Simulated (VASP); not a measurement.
Consider the following.

```
CELL_PARAMETERS angstrom
      5.87648     0.00000     0.00000
      0.00000     5.87648     0.00000
      0.00000     0.00000    20.49133
ATOMIC_POSITIONS crystal
  Au 0.25000 0.25000 0.34791
  Au 0.75000 0.25000 0.34791
  Au 0.25000 0.75000 0.34791
  Au 0.75000 0.75000 0.34791
  Au 0.00000 0.00000 0.44930
  Au 0.50000 0.00000 0.44930
  Au 0.00000 0.50000 0.44930
  Au 0.50000 0.50000 0.44930
  Au 0.25000 0.25000 0.55070
  Au 0.75000 0.25000 0.55070
  Au 0.25000 0.75000 0.55070
  Au 0.75000 0.75000 0.55070
  Au 0.00000 0.00000 0.65209
  Au 0.50000 0.00000 0.65209
  Au 0.00000 0.50000 0.65209
  Au 0.50000 0.50000 0.65209
  Cl 0.25000 0.25000 0.72306
```

Level of theory: PBE GGA, VASP's PBE PAW potentials (set 64) (plane waves; VASP). Numerical set-up: PREC = Normal, EDIFF = 1E-5, 400 eV cut-off, 5×5×1 Γ-centred mesh, first-order Methfessel-Paxton smearing of 0.10 eV, potentials Au Cl.

The ions are relaxed in the fixed cell with the starting symmetry kept, so Cl can't leave the fourfold hollow sideways, even if another site is lower in energy. Predict the relaxed structure.

```
CELL_PARAMETERS angstrom
      5.87648     0.00000     0.00000
      0.00000     5.87648     0.00000
      0.00000     0.00000    20.49133
ATOMIC_POSITIONS crystal
  Au 0.25000 0.25000 0.34913
  Au 0.75000 0.25000 0.34765
  Au 0.25000 0.75000 0.34765
  Au 0.75000 0.75000 0.34630
  Au 0.99785 0.99785 0.44802
  Au 0.50215 0.99785 0.44802
  Au 0.99785 0.50215 0.44802
  Au 0.50215 0.50215 0.44802
  Au 0.25000 0.25000 0.54867
  Au 0.75000 0.25000 0.54893
  Au 0.25000 0.75000 0.54893
  Au 0.75000 0.75000 0.55273
  Au 0.99616 0.99616 0.64986
  Au 0.50384 0.99616 0.64986
  Au 0.99616 0.50384 0.64986
  Au 0.50384 0.50384 0.64986
  Cl 0.25000 0.25000 0.74157
```

How much energy does the relaxation gain?

The energy (σ→0) changes by -31.9 meV/atom, in 10 ionic steps.

The cell is a thin slab with vacuum, built from Au (fcc): (100) face, Cl adsorbed.
